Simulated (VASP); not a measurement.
Consider the following.

```
CELL_PARAMETERS angstrom
      4.05517     2.01968     2.01968
      2.01968     4.05517     2.01968
      2.01968     2.01968     4.05517
ATOMIC_POSITIONS crystal
  Ni 0.00000 0.00000 0.00000
  Ni 0.50000 0.50000 0.50000
  O  0.25000 0.25000 0.25000
  O  0.75000 0.75000 0.75000
```
Starting moments (μB, in the order of the record's atoms Ni Ni O O): 1.3 -1.3 0.0 0.0.

These are PBEsol GGA, VASP's PBE PAW potentials (set 64) (plane waves; VASP) values and carry that method's errors. Settings: 620 eV cut-off, 9×9×9 Γ-centred mesh, Gaussian smearing of 0.050 eV, potentials Ni O.

Energy and stress use the plane-wave basis of the starting cell, which is already compressed, to about half the pressure applied below.

Question: The ions, cell shape and volume at an external pressure of 20.0 GPa are relaxed. Predict the relaxed structure.

Answer: 
```
CELL_PARAMETERS angstrom
      4.00852     1.99545     1.99545
      1.99545     4.00852     1.99545
      1.99545     1.99545     4.00852
ATOMIC_POSITIONS crystal
  Ni 0.00000 0.00000 0.00000
  Ni 0.50000 0.50000 0.50000
  O  0.25000 0.25000 0.25000
  O  0.75000 0.75000 0.75000
```
Space group R-3m (166), a slight rhombohedral distortion of rock salt. The run stopped at 19.7 GPa with shear stresses of 0.26 GPa left, so the size of this distortion isn't fully converged. The cell ends with 0.00 μB, on the sites 1.21 -1.21 0.00 0.00 μB.

Question: How do energy and volume change from the first to the last step?

Answer: The energy (σ→0) changes by +25.9 meV/atom and the volume by -3.3 %, in 3 ionic steps.

The compound is NiO in the rock salt, AFM-II order structure. This run relaxes it under an external pressure of 20 GPa. Symmetry was kept, so distortions that lower it aren't found.
